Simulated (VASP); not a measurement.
# LaAs (Fm-3m) in VASP: vibrations by perturbation theory with PBEsol

Aim: the vibrations by perturbation theory of LaAs with PBEsol.

Everything below comes from runs of VASP 6.6.1. Logs are shortened: lines on timing, memory, paths and dates and some standing lists are left out, and cuts for length are marked.

## Step 1: The cell of the first run

The structure is cubic, space group Fm-3m (No. 225). The conventional cell has a = 6.110 Å, b = 6.110 Å, c = 6.110 Å, α = 90.00°, β = 90.00°, γ = 90.00°. La (site symmetry m-3m) has 6 As at 3.05 Å within 4.0 Å. Within 4.0 Å of As (site symmetry m-3m) lie 6 La at 3.05 Å.

## Step 2: Vibrations by perturbation theory, PBEsol

The input, INCAR:

```
PREC     = Accurate       # precision mode
ENCUT    = 520            # plane-wave cutoff, eV
EDIFF    = 1E-8           # SCF threshold, eV
ISMEAR   = 0              # smearing method
SIGMA    = 0.15           # smearing width, eV
LREAL    = F              # projectors in reciprocal space
LASPH    = T              # aspherical terms in the spheres
NELM     = 80             # most SCF steps
ALGO     = Normal         # electronic algorithm
ISIF     = 2              # what is computed and relaxed
LWAVE    = F              # write WAVECAR
LCHARG   = T              # write CHGCAR
GGA      = PS             # functional
NBANDS   = 15             # bands
IBRION   = 8              # ionic algorithm
NSW      = 1              # ionic steps
```

The input, KPOINTS:

```
regular mesh
0
Gamma
  10 10 10
```

The input, POSCAR:

```
LaAs
1.0
    0.0000000000      3.0549737822      3.0549737822
    3.0549737822      0.0000000000      3.0549737822
    3.0549737822      3.0549737822      0.0000000000
La As
1 1
Direct
    0.5000000000      0.5000000000      0.5000000000
    0.0000000000      0.0000000000      0.0000000000
```

Potentials or basis: VASP PAW PBE potentials, release 64 (La, As).

On the command line:

```sh
> cat potpaw_PBE.64/La/POTCAR potpaw_PBE.64/As/POTCAR > POTCAR
> mpirun -np 1 vasp_std > vasp.out
```

OUTCAR:

```text
PREC = Accurate
   ENCUT = 520
   EDIFF = 1E-8
   ISMEAR = 0
   LREAL = F
   LASPH = T
   NELM = 80
   ISIF = 2
   GGA = PS
   IBRION = 8
   NSW = 1

 ion  position               nearest neighbor table
   1  0.500  0.500  0.500-   2 3.05   2 3.05   2 3.05   2 3.05   2 3.05   2 3.05
   2  0.000  0.000  0.000-   1 3.05   1 3.05   1 3.05   1 3.05   1 3.05   1 3.05

  LATTYP: Found a face centered cubic cell.
 ALAT       =     6.1099475644

  Lattice vectors:

 A1 = (   0.0000000000,   3.0549737822,   3.0549737822)
 A2 = (   3.0549737822,   0.0000000000,   3.0549737822)
 A3 = (   3.0549737822,   3.0549737822,   0.0000000000)

Analysis of symmetry for initial positions (statically):
=====================================================================
 Subroutine PRICEL returns:
 Original cell was already a primitive cell.

 Routine SETGRP: Setting up the symmetry group for a
 face centered cubic supercell.

 Subroutine GETGRP returns: Found 48 space group operations
 (whereof 48 operations were pure point group operations)
 out of a pool of 48 trial point group operations.

The static configuration has the point symmetry O_h .

Analysis of symmetry for dynamics (positions and initial velocities):
=====================================================================
 Subroutine PRICEL returns:
 Original cell was already a primitive cell.

 Routine SETGRP: Setting up the symmetry group for a
 face centered cubic supercell.

 Subroutine GETGRP returns: Found 48 space group operations
 (whereof 48 operations were pure point group operations)
 out of a pool of 48 trial point group operations.

The dynamic configuration has the point symmetry O_h .

 Subroutine INISYM returns: Found 48 space group operations
 (whereof 48 operations are pure point group operations),
 and found     1 'primitive' translations

----------------------------------------------------------------------------------------

                                     Primitive cell

  volume of cell :      57.0233

  direct lattice vectors                    reciprocal lattice vectors
     0.000000000  3.054973782  3.054973782    -0.163667526  0.163667526  0.163667526
     3.054973782  0.000000000  3.054973782     0.163667526 -0.163667526  0.163667526
     3.054973782  3.054973782  0.000000000     0.163667526  0.163667526 -0.163667526

  length of vectors
     4.320385355  4.320385355  4.320385355     0.283480470  0.283480470  0.283480470

  position of ions in fractional coordinates (direct lattice)
     0.500000000  0.500000000  0.500000000
     0.000000000  0.000000000  0.000000000

  ion indices of the primitive-cell ions
   primitive index   ion index
                 1           1
                 2           2

----------------------------------------------------------------------------------------

 KPOINTS: regular mesh

Automatic generation of k-mesh.
 Grid dimensions read from file:
 generate k-points for:   10   10   10

 Generating k-lattice:

  Cartesian coordinates                     Fractional coordinates (reciprocal lattice)
    -0.016366753  0.016366753  0.016366753     0.100000000  0.000000000  0.000000000
     0.016366753 -0.016366753  0.016366753     0.000000000  0.100000000  0.000000000
     0.016366753  0.016366753 -0.016366753     0.000000000  0.000000000  0.100000000

  Length of vectors
     0.028348047  0.028348047  0.028348047

  Shift w.r.t. Gamma in fractional coordinates (k-lattice)
     0.000000000  0.000000000  0.000000000

 Subroutine IBZKPT returns following result:
[... 78 lines left out ...]
   LEPSILON=     F    determine dielectric tensor
   LRPA    =     F    only Hartree local field effects (RPA)
 non-spin polarized calculation
 Gauss-broadening in eV      SIGMA  =   0.15
  energy-cutoff  :      520.00
  volume of cell :       57.02
 maximum number of plane-waves:      1572
   NGX = 17   NGY = 17   NGZ = 17

--------------------------------------- Ionic step        1  -------------------------------------------

 number of electron      16.0000000 magnetization

 Free energy of the ion-electron system (eV)
  ---------------------------------------------------
  ext. energy  EPLUGINS =         0.00000000
  ---------------------------------------------------
  free energy    TOTEN  =       -13.53512898 eV

  energy without entropy =      -13.53297571  energy(sigma->0) =      -13.53405235

 E-fermi :   6.0379     XC(G=0):  -9.8638

 val. band max:        5.9941812220   @ k =   0.1000   0.1000   0.0000
 cond. band min:       6.1713991539   @ k =   0.0000   0.0000   0.0000
 fundamental gap:      0.1772179318
 Fermi energy:         6.0379013463

 k-point     1 :       0.0000    0.0000    0.0000
  band No.  band energies     occupation
      1     -25.8986      2.00000
      2      -9.4584      2.00000
      3      -9.4584      2.00000
      4      -9.4584      2.00000
      5      -3.8793      2.00000
      6       6.1714      0.20816
      7       6.1714      0.20816
      8       6.1714      0.20816
      9       7.6547      0.00000
     10       7.6547      0.00000
     11       7.6547      0.00000
     12       8.5539      0.00000
     13       8.5894      0.00000
     14       8.5894      0.00000
[... 401 lines left out ...]
      2      -9.8759      2.00000
      3      -9.6118      2.00000
      4      -9.5942      2.00000
      5      -3.2686      2.00000
      6       4.1167      2.00000
      7       5.3255      2.00000
      8       5.5918      1.99997
      9       6.4970      0.00002
     10       8.8090      0.00000
     11       8.8425      0.00000
     12       8.8927      0.00000
     13       8.8993      0.00000
     14       9.0273      0.00000
     15       9.2442      0.00000

 [... further k-points ...]
[... 5 lines left out ...]
  --------------------------------------------------------------------------------------
  -------------------------------------------------------------------------------------
  Total        0.0089925      0.0089925      0.0089925     -0.0000000      0.0000000     -0.0000000
  in kB        0.2526599      0.2526599      0.2526599     -0.0000000      0.0000000     -0.0000000
  external PRESSURE =       0.2526599 kB  Pullay stress =       0.0000000 kB

 VOLUME and BASIS-vectors are now :
 -----------------------------------------------------------------------------
  energy-cutoff  :      520.00
  volume of cell :       57.02
      direct lattice vectors                 reciprocal lattice vectors
     0.000000000  3.054973782  3.054973782    -0.163667526  0.163667526  0.163667526
     3.054973782  0.000000000  3.054973782     0.163667526 -0.163667526  0.163667526
     3.054973782  3.054973782  0.000000000     0.163667526  0.163667526 -0.163667526

 POSITION                                       TOTAL-FORCE (eV/Angst)
 -----------------------------------------------------------------------------------
      3.05497      3.05497      3.05497         0.000000      0.000000      0.000000
      0.00000      0.00000      0.00000        -0.000000     -0.000000     -0.000000
 -----------------------------------------------------------------------------------
    total drift:                                0.000000     -0.000000      0.000000

  FREE ENERGIE OF THE ION-ELECTRON SYSTEM (eV)
  ---------------------------------------------------
  free  energy   TOTEN  =       -13.5351289828 eV

  energy  without entropy=      -13.5329757093  energy(sigma->0) =      -13.53405235

[... ionic steps 2 to 3 ...]

--------------------------------------- Ionic step        4  -------------------------------------------

------------------------ aborting loop because EDIFF is reached ----------------------------------------

[... ionic steps 5 to 6 ...]

--------------------------------------- Ionic step        7  -------------------------------------------

 Free energy of the ion-electron system (eV)
  ---------------------------------------------------
  ---------------------------------------------------
  free energy    TOTEN  =        -0.04811778 eV

  energy without entropy =       -0.04811778

------------------------ aborting loop because EDIFF is reached ----------------------------------------

 INTERNAL STRAIN TENSOR  FOR ION    2  DIRECTION 1   (eV/Angst):
 -----------------------------------------------------------------------------
    -0.01345 -0.00000 -0.00000
     0.00000  0.00067 -0.00000
    -0.00000 -0.00000  0.00067

 INTERNAL STRAIN TENSOR FOR ION    2 for displacements in x,y,z  (eV/Angst):
          X           Y           Z          XY          YZ          ZX
  --------------------------------------------------------------------------------
  x     0.00000     0.00000     0.00000     0.00000     0.00000     0.00000
  y     0.00000     0.00000     0.00000     0.00000     0.00000     0.00000
  z     0.00000     0.00000     0.00000     0.00000     0.00000     0.00000

 SECOND DERIVATIVES (NOT SYMMETRIZED)
 ------------------------------------
               1X          1Y          1Z          2X          2Y          2Z
  1X    -3.088489    0.000000    0.000000    3.088489    0.000000    0.000000
  1Y     0.000000   -3.088489    0.000000    0.000000    3.088489    0.000000
  1Z     0.000000    0.000000   -3.088489    0.000000    0.000000    3.088489
  2X     3.058853    0.000000    0.000000   -3.058853    0.000000    0.000000
  2Y     0.000000    3.058853    0.000000    0.000000   -3.058853    0.000000
  2Z     0.000000    0.000000    3.058853    0.000000    0.000000   -3.058853

 Eigenvectors and eigenvalues of the dynamical matrix
 ----------------------------------------------------

   1 f  =    3.925884 THz    24.667058 2PiTHz  130.953404 cm-1    16.236145 meV
             X         Y         Z           dx          dy          dz
      3.054974  3.054974  3.054974     0.593796    0.000000   -0.000000
      0.000000  0.000000  0.000000    -0.804616    0.000000   -0.000000
[... 21 lines left out ...]
   6 f/i=    0.009043 THz     0.056818 2PiTHz    0.301640 cm-1     0.037399 meV
             X         Y         Z           dx          dy          dz
      3.054974  3.054974  3.054974     0.641661   -0.445268   -0.193427
      0.000000  0.000000  0.000000     0.473537   -0.328602   -0.142747

--------------------------------------------------------------------------------------------------------

 ELASTIC MODULI CONTR FROM IONIC RELAXATION (kBar)
 Direction    XX          YY          ZZ          XY          YZ          ZX
 --------------------------------------------------------------------------------
 XX           0.0000      0.0000      0.0000      0.0000      0.0000      0.0000
 YY           0.0000      0.0000      0.0000      0.0000      0.0000      0.0000
 ZZ           0.0000      0.0000      0.0000      0.0000      0.0000      0.0000
 XY           0.0000      0.0000      0.0000      0.0000      0.0000      0.0000
 YZ           0.0000      0.0000      0.0000      0.0000      0.0000      0.0000
 ZX           0.0000      0.0000      0.0000      0.0000      0.0000      0.0000
 --------------------------------------------------------------------------------
```

Run time: 11 min. Hardware: 1 thread of Intel Xeon 8259CL, shared host; peak memory 0.38 GiB.

What came out:

```
Highest phonon frequency at Γ : 131 cm⁻¹
```

Phonon frequencies in cm⁻¹ (negative: imaginary):
| q point | frequencies |
| --- | --- |
| (0.000, 0.000, 0.000) | 0 0 0 131 131 131 |

Caveat: the PAW data sets were made with another functional, which shifts forces and pressure a little; spin-orbit coupling is left out, which moves the levels of the heavy elements.
